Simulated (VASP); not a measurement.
Output of a VASP run:

**OSZICAR**
```
       N       E                     dE             d eps       ncg     rms          rms(c)
DAV:   1     0.173755620381E+03    0.17376E+03   -0.11803E+04  1600   0.149E+03
DAV:   2    -0.322051013620E+02   -0.20596E+03   -0.20392E+03  1784   0.375E+02
DAV:   3    -0.531988892982E+02   -0.20994E+02   -0.20477E+02  2552   0.108E+02
DAV:   4    -0.538129476942E+02   -0.61406E+00   -0.61348E+00  2064   0.189E+01
DAV:   5    -0.538445697005E+02   -0.31622E-01   -0.31619E-01  2504   0.332E+00    0.133E+01
DAV:   6    -0.486292238132E+02    0.52153E+01   -0.42503E+01  2072   0.600E+01    0.905E+00
DAV:   7    -0.462898543523E+02    0.23394E+01   -0.21613E+01  2280   0.303E+01    0.484E+00
DAV:   8    -0.447094001930E+02    0.15805E+01   -0.40017E+00  2064   0.151E+01    0.189E+00
DAV:   9    -0.453411339764E+02   -0.63173E+00   -0.88772E-01  1600   0.766E+00    0.131E+00
DAV:  10    -0.454562228583E+02   -0.11509E+00   -0.29124E-01  1688   0.452E+00    0.293E-01
DAV:  11    -0.454840290522E+02   -0.27806E-01   -0.47331E-02  1600   0.240E+00    0.157E-01
DAV:  12    -0.454893293585E+02   -0.53003E-02   -0.12429E-02  1648   0.122E+00    0.757E-02
DAV:  13    -0.454917531429E+02   -0.24238E-02   -0.23850E-03  1736   0.559E-01    0.196E-02
DAV:  14    -0.454918340425E+02   -0.80900E-04   -0.30817E-04  2080   0.230E-01    0.212E-02
DAV:  15    -0.454918439729E+02   -0.99304E-05   -0.19292E-04  1728   0.168E-01    0.988E-03
DAV:  16    -0.454919017289E+02   -0.57756E-04   -0.78577E-05  1696   0.116E-01    0.276E-03
DAV:  17    -0.454918980704E+02    0.36584E-05   -0.10712E-05  1824   0.415E-02    0.294E-03
DAV:  18    -0.454919078844E+02   -0.98140E-05   -0.33908E-06  1728   0.216E-02    0.610E-04
DAV:  19    -0.454919069338E+02    0.95065E-06   -0.23322E-07   984   0.541E-03
   1 F= -.45491907E+02 E0= -.45491969E+02  d E =-.454919E+02
```

### OUTCAR
```
------------------------ aborting loop because EDIFF is reached ----------------------------------------
  FORCE on cell =-STRESS in cart. coord.  units (eV):
  Direction    XX          YY          ZZ          XY          YZ          ZX
  --------------------------------------------------------------------------------------
  Total        0.0246372      0.0246372      0.0197899      0.0000000     -0.0000000      0.0000000
  in kB        0.5709749      0.5709749      0.4586359      0.0000000     -0.0000000      0.0000000
  external PRESSURE =       0.5335286 kB  Pullay stress =       0.0000000 kB
  volume of cell :       69.13
      direct lattice vectors                 reciprocal lattice vectors
     1.777453936 -3.078640597  0.000000000     0.281301242 -0.162409344  0.000000000
     1.777453936  3.078640597  0.000000000     0.281301242  0.162409344  0.000000000
     0.000000000  0.000000000  6.316816866     0.000000000  0.000000000  0.158307581
 POSITION                                       TOTAL-FORCE (eV/Angst)
 -----------------------------------------------------------------------------------
      0.00000      0.00000      0.00000         0.000000     -0.000000     -0.000000
      1.77745      1.02622      1.52361         0.000000      0.000000     -0.000190
      1.77745     -1.02622      4.79320         0.000000      0.000000      0.000190
 -----------------------------------------------------------------------------------
    total drift:                                0.000000     -0.000000      0.000000
  FREE ENERGIE OF THE ION-ELECTRON SYSTEM (eV)
  ---------------------------------------------------
  free  energy   TOTEN  =       -45.4919069338 eV

  energy  without entropy=      -45.4920930410  energy(sigma->0) =      -45.49196897

 reached required accuracy - stopping structural energy minimisation
```
(Selected blocks of OUTCAR.)

**POSCAR**
```
TiSe2
1
    1.7774539363    -3.0786405970     0.0000000000
    1.7774539363     3.0786405970    -0.0000000000
   -0.0000000000    -0.0000000000     6.3168168659
Ti Se
1 2
Direct
  0.0000000000   0.0000000000   0.0000000000
  0.3333330000   0.6666670000   0.2411993678
  0.6666670000   0.3333330000   0.7588006322
```

**Question.** Reconstruct the remaining input files.

**Answer.** This is not unique; one that fits is the input of the run itself, r2SCAN meta-GGA, plane waves, VASP's PBE PAW potentials (set 64).

INCAR:
```
SYSTEM = TiSe2
PREC = Accurate
ENCUT = 520
EDIFF = 1E-6
NELM = 100
ALGO = Normal
LREAL = .FALSE.
LASPH = .TRUE.
ISMEAR = 1
SIGMA = 0.1
METAGGA = R2SCAN
LMIXTAU = .TRUE.
LMAXMIX = 4
LWAVE = .FALSE.
LCHARG = .FALSE.
IBRION = 2
ISIF = 3
NSW = 60
EDIFFG = -0.02
```

**KPOINTS**
```
Regular mesh
0
Gamma
9 9 5
```

POTCAR, in this order: Ti_sv Se (PBE.64 set). Program: vasp_std.

The compound is TiSe2 in the 1T layered structure. It was relaxed first, which changed the volume by +6 %. The start is the result of an earlier pass.
